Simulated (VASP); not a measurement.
Consider the following.

```
CELL_PARAMETERS angstrom
      3.54025     0.00000     0.00000
      0.00000     3.54025     0.00000
      0.00000     0.00000     3.54025
ATOMIC_POSITIONS crystal
  Fe 0.00000 0.00000 0.00000
  Ni 0.00000 0.50000 0.50000
  Ni 0.50000 0.00000 0.50000
  Ni 0.50000 0.49294 0.00000
```
Starting moments (μB, in the order of the record's atoms Fe Ni Ni Ni): 2.9 0.6 0.6 0.6.

Method: PBE GGA, VASP's PBE PAW potentials (set 64) (plane waves; VASP). Numerical set-up: 480 eV cut-off, 8×8×8 Γ-centred mesh, first-order Methfessel-Paxton smearing of 0.10 eV, potentials Fe Ni.

What does the run give for the cell moment, energy per atom (σ→0), largest force, band gap (on the k-mesh) with the smallest direct gap where there is one?

band gap (on the k-mesh): none (metal, semimetal or under 0.01 eV)
cell moment: 4.80 μB
energy per atom (σ→0): -6248 meV/atom
largest force: 0.201 eV/Å

Give the moment on each site (PAW-sphere projection).

```csv
site,moment (μB)
Fe1,2.91
Ni2,0.64
Ni3,0.64
Ni4,0.64
```

Total energies compare only between runs with the same potentials, cut-off and functional.

The compound is Ni3Fe in the L1_2 structure. This cell was strained or had an atom moved on purpose.
